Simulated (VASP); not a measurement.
Given:

```
Ir3W
1.0
    4.59600     0.00000     0.00000
   -2.29800     3.98025     0.00000
    0.00000     0.00000     4.39000
W Ir
2 6
Direct
  0.33333   0.66667   0.25000
  0.66667   0.33333   0.75000
  0.83300   0.66600   0.25000
  0.16700   0.83300   0.75000
  0.33400   0.16700   0.25000
  0.16700   0.33400   0.75000
  0.83300   0.16700   0.25000
  0.66600   0.83300   0.75000
```

The numbers are results of PBEsol GGA, VASP's PBE PAW potentials (set 64) (plane waves; VASP), not measurements. Run with 300 eV cut-off, 6×6×5 Γ-centred mesh, Gaussian smearing of 0.20 eV, potentials W_sv Ir.

At this cut-off the stress carries a Pulay error, which pulls relaxed volumes low. Energy and stress use the plane-wave basis of the starting cell, which amounts to a lower cut-off as the cell grows.

**Question.** The ions, cell shape and volume are relaxed. What does this cell relax into?

**Answer.** 
```
Ir3W
1.0
    5.48013     0.00000     0.00000
   -2.74007     4.74593     0.00000
    0.00000     0.00000     4.38831
W Ir
2 6
Cartesian
  0.00000   3.16396   1.09708
  2.74007   1.58198   3.29123
  2.74007   3.16823   1.09708
 -1.37374   3.95708   3.29123
  1.36633   0.78885   1.09708
  0.00000   1.57770   3.29123
  4.11380   0.78885   1.09708
  1.37374   3.95708   3.29123
```
Space group P6_3/mmc (194), at a tolerance of 0.03 Å.

**Question.** How do energy and volume change from the first to the last step?

**Answer.** The energy (σ→0) changes by -4082.2 meV/atom and the volume by +42.1 %, in 14 ionic steps.

```json
[
 {"step": "1", "E(σ→0) (eV)": "-56.6852", "max force (eV/Å)": "0.405", "pressure (GPa)": "349.00", "volume (Å³)": "80.31"},
 {"step": "2", "E(σ→0) (eV)": "662.7263", "max force (eV/Å)": "0.068", "pressure (GPa)": "-277.77", "volume (Å³)": "652.38"},
 {"step": "3", "E(σ→0) (eV)": "-88.2550", "max force (eV/Å)": "0.122", "pressure (GPa)": "-21.71", "volume (Å³)": "122.26"},
 {"step": "4", "E(σ→0) (eV)": "-88.4927", "max force (eV/Å)": "0.138", "pressure (GPa)": "-13.76", "volume (Å³)": "119.37"},
 {"step": "5", "E(σ→0) (eV)": "-88.5606", "max force (eV/Å)": "0.156", "pressure (GPa)": "-6.23", "volume (Å³)": "116.97"},
 {"step": "6", "E(σ→0) (eV)": "-88.5518", "max force (eV/Å)": "0.149", "pressure (GPa)": "-8.85", "volume (Å³)": "117.79"},
 {"step": "7", "E(σ→0) (eV)": "-88.6039", "max force (eV/Å)": "0.222", "pressure (GPa)": "17.30", "volume (Å³)": "110.33"},
 {"step": "8", "E(σ→0) (eV)": "-89.3402", "max force (eV/Å)": "0.124", "pressure (GPa)": "0.40", "volume (Å³)": "114.03"},
 {"step": "9", "E(σ→0) (eV)": "-89.3411", "max force (eV/Å)": "0.126", "pressure (GPa)": "0.79", "volume (Å³)": "113.92"},
 {"step": "10", "E(σ→0) (eV)": "-89.3409", "max force (eV/Å)": "0.127", "pressure (GPa)": "1.07", "volume (Å³)": "113.84"},
 {"step": "11", "E(σ→0) (eV)": "-89.3361", "max force (eV/Å)": "0.015", "pressure (GPa)": "-2.38", "volume (Å³)": "114.81"},
 {"step": "12", "E(σ→0) (eV)": "-89.3424", "max force (eV/Å)": "0.077", "pressure (GPa)": "-0.11", "volume (Å³)": "114.17"},
 {"step": "13", "E(σ→0) (eV)": "-89.3431", "max force (eV/Å)": "0.014", "pressure (GPa)": "0.06", "volume (Å³)": "114.12"},
 {"step": "14", "E(σ→0) (eV)": "-89.3432", "max force (eV/Å)": "0.006", "pressure (GPa)": "0.02", "volume (Å³)": "114.13"}
]
```

The starting structure comes from an Ir3W entry of the Crystallography Open Database, whose a axis (4.596 Å) is evidently wrong: it puts the cell under 349 GPa. The large changes in volume and energy undo that fault and aren't a difference between PBEsol and measurement. Step 2 is a trial step that overshot to 652.38 Å³, where the fixed basis is far too poor, so its energy and pressure have no physical meaning. Symmetry was kept, so distortions that lower it aren't found. The run is one of a series of settings (EDIFFG = -0.01, IBRION = 2, ISIF = 3, NSW = 50 against the base run), some of them coarse on purpose. VASP warned that the highest band is occupied, so more bands are needed.
